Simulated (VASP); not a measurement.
Output of a VASP run:

File OUTCAR:
```
 ion  position               nearest neighbor table
   1  0.184  0.250  0.444-   6 2.46   6 2.46   8 2.47   5 2.53   7 2.56   7 2.56   2 2.72   2 2.72
  LATTYP: Found a simple orthorhombic cell.
 ALAT       =     3.1537850000
 B/A-ratio  =     1.7967978160
 C/A-ratio  =     2.0687107713
 Subroutine PRICEL returns:
 Original cell was already a primitive cell.
 Subroutine GETGRP returns: Found  8 space group operations
The static configuration has the point symmetry S_2 .
 The point group associated with its full space group is D_2h.
The dynamic configuration has the point symmetry S_2 .
 Subroutine INISYM returns: Found  8 space group operations
 Subroutine IBZKPT returns following result:
 Found     36 irreducible k-points:

 Following reciprocal coordinates:
            Coordinates               Weight
  0.000000  0.000000  0.000000      1.000000
  0.250000  0.000000  0.000000      2.000000
  0.500000  0.000000  0.000000      1.000000
  0.000000  0.142857  0.000000      2.000000
  0.250000  0.142857  0.000000      4.000000
  0.500000  0.142857  0.000000      2.000000
  0.000000  0.285714  0.000000      2.000000
  0.250000  0.285714  0.000000      4.000000
  0.500000  0.285714  0.000000      2.000000
  0.000000  0.428571  0.000000      2.000000
  0.250000  0.428571  0.000000      4.000000
  0.500000  0.428571  0.000000      2.000000
  0.000000  0.000000  0.250000      2.000000
  0.250000  0.000000  0.250000      4.000000
  0.500000  0.000000  0.250000      2.000000
  0.000000  0.142857  0.250000      4.000000
  0.250000  0.142857  0.250000      8.000000
  0.500000  0.142857  0.250000      4.000000
  0.000000  0.285714  0.250000      4.000000
  0.250000  0.285714  0.250000      8.000000
  0.500000  0.285714  0.250000      4.000000
  0.000000  0.428571  0.250000      4.000000
  0.250000  0.428571  0.250000      8.000000
  0.500000  0.428571  0.250000      4.000000
  0.000000  0.000000  0.500000      1.000000
  0.250000  0.000000  0.500000      2.000000
  0.500000  0.000000  0.500000      1.000000
  0.000000  0.142857  0.500000      2.000000
  0.250000  0.142857  0.500000      4.000000
  0.500000  0.142857  0.500000      2.000000
  0.000000  0.285714  0.500000      2.000000
  0.250000  0.285714  0.500000      4.000000
  0.500000  0.285714  0.500000      2.000000
  0.000000  0.428571  0.500000      2.000000
  0.250000  0.428571  0.500000      4.000000
  0.500000  0.428571  0.500000      2.000000
   k-points           NKPTS =     36   k-points in BZ     NKDIM =     36   number of bands    NBANDS=     45
   number of dos      NEDOS =    301   number of ions     NIONS =      8
   total plane-waves  NPLWV =  23040
   dimension x,y,z NGX =    32 NGY =   18 NGZ =   40
   dimension x,y,z NGXF=    64 NGYF=   36 NGZF=   80
   ions per type =               4   4
   PREC   = accura    normal or accurate (medium, high low for compatibility)
   ISTART =      0    job   : 0-new  1-cont  2-samecut
   ICHARG =      2    charge: 1-file 2-atom 10-const
   ISPIN  =      1    spin polarized calculation?
   LNONCOLLINEAR =      F non collinear calculations
   LSORBIT =      F    spin-orbit coupling
   INIWAV =      1    electr: 0-lowe 1-rand  2-diag
   ENCUT  =  300.0 eV  22.05 Ry    4.70 a.u.   8.00  4.45  9.21*2*pi/ulx,y,z
   NELM   =    100;   NELMIN=  2; NELMDL= -5     # of ELM steps
   EDIFF  = 0.1E-05   stopping-criterion for ELM
   LREAL  =      F    real-space projection
   NLSPLINE    = F    spline interpolate recip. space projectors
   LMAXMIX     =    4 max onsite mixed and CHGCAR
   VOSKOWN=      0    Vosko Wilk Nusair interpolation
   EDIFFG = 0.1E-04   stopping-criterion for IOM
   NSW    =      0    number of steps for IOM
   NBLOCK =      1;   KBLOCK =      1    inner block; outer block
   IBRION =     -1    ionic relax: 0-MD 1-quasi-New 2-CG
   NFREE  =      0    steps in history (QN), initial steepest desc. (CG)
   ISIF   =      2    stress and relaxation
...
```

OSZICAR:
```
       N       E                     dE             d eps       ncg     rms          rms(c)
DAV:   1     0.559253528876E+03    0.55925E+03   -0.33543E+04  3840   0.117E+03
DAV:   2    -0.392819924672E+02   -0.59854E+03   -0.57959E+03  3587   0.390E+02
DAV:   3    -0.669980232859E+02   -0.27716E+02   -0.27101E+02  3868   0.817E+01
DAV:   4    -0.675229437392E+02   -0.52492E+00   -0.52307E+00  3770   0.106E+01
DAV:   5    -0.675316227897E+02   -0.86791E-02   -0.86747E-02  3781   0.136E+00    0.218E+01
DAV:   6    -0.659039667225E+02    0.16277E+01   -0.20135E+01  3509   0.267E+01    0.693E+00
DAV:   7    -0.652696364553E+02    0.63433E+00   -0.44873E+00  3456   0.131E+01    0.592E+00
DAV:   8    -0.651527353123E+02    0.11690E+00   -0.37132E-01  3580   0.324E+00    0.931E-01
DAV:   9    -0.651482721009E+02    0.44632E-02   -0.22961E-02  3769   0.741E-01    0.480E-01
DAV:  10    -0.651479057872E+02    0.36631E-03   -0.28153E-03  3576   0.360E-01    0.108E-01
DAV:  11    -0.651477637046E+02    0.14208E-03   -0.82863E-04  3579   0.179E-01    0.277E-02
DAV:  12    -0.651477617100E+02    0.19946E-05   -0.27302E-05  3346   0.270E-02    0.124E-02
DAV:  13    -0.651477610351E+02    0.67484E-06   -0.21919E-06  2653   0.651E-03
   1 F= -.65147761E+02 E0= -.65060994E+02  d E =-.173535E+00
```

File OUTCAR:
```
------------------------ aborting loop because EDIFF is reached ----------------------------------------
  FORCE on cell =-STRESS in cart. coord.  units (eV):
  Direction    XX          YY          ZZ          XY          YZ          ZX
  --------------------------------------------------------------------------------------
  Total      -13.6468914    -10.7960958    -14.4507448     -0.0000000      0.0000000      0.0000000
  in kB     -187.5206426   -148.3481301   -198.5663160     -0.0000000      0.0000000      0.0000000
  external PRESSURE =    -178.1450295 kB  Pullay stress =       0.0000000 kB
  volume of cell :      116.60
      direct lattice vectors                 reciprocal lattice vectors
     5.666714000  0.000000000  0.000000000     0.176469114  0.000000000  0.000000000
     0.000000000  3.153785000  0.000000000     0.000000000  0.317079319  0.000000000
     0.000000000  0.000000000  6.524269000     0.000000000  0.000000000  0.153273876
  FREE ENERGIE OF THE ION-ELECTRON SYSTEM (eV)
  ---------------------------------------------------
  free  energy   TOTEN  =       -65.1477610351 eV

  energy  without entropy=      -64.9742263356  energy(sigma->0) =      -65.06099369
```
(Selected blocks of OUTCAR.)

File POSCAR:
```
SiRh
1
    5.6667140000     0.0000000000     0.0000000000
    0.0000000000     3.1537850000     0.0000000000
    0.0000000000     0.0000000000     6.5242690000
Si Rh
4 4
Direct
  0.1838800000   0.2500000000   0.4435700000
  0.8161200000   0.7500000000   0.5564300000
  0.3161200000   0.7500000000   0.9435700000
  0.6838800000   0.2500000000   0.0564300000
  0.0021000000   0.2500000000   0.7972500000
  0.9979000000   0.7500000000   0.2027500000
  0.4979000000   0.7500000000   0.2972500000
  0.5021000000   0.2500000000   0.7027500000
```

**Question.** Reconstruct the remaining input files.

**Answer.** Several could match; the one computed here: the input of the run itself, LDA (Ceperley-Alder, Perdew-Zunger), plane waves, VASP's LDA PAW potentials (set 64).

INCAR:
```
ALGO = Normal
EDIFF = 1E-6
ENCUT = 300
ISIF = 2
ISMEAR = -1
LASPH = .TRUE.
LCHARG = .FALSE.
LMAXMIX = 4
LREAL = .FALSE.
LWAVE = .FALSE.
NELM = 100
PREC = Accurate
SIGMA = 0.136
SYSTEM = SiRh
```

**KPOINTS**
```
Automatic mesh
0
Gamma
4 7 4
0 0 0
```

POTCAR, in this order: Si Rh_pv (LDA.64 set). Program: vasp_std.

At this cut-off the stress carries a Pulay error, which pulls relaxed volumes low.

The structure comes from a computed database's SiRh entry; how it stands against other phases isn't given here. The cell was not relaxed at this level.
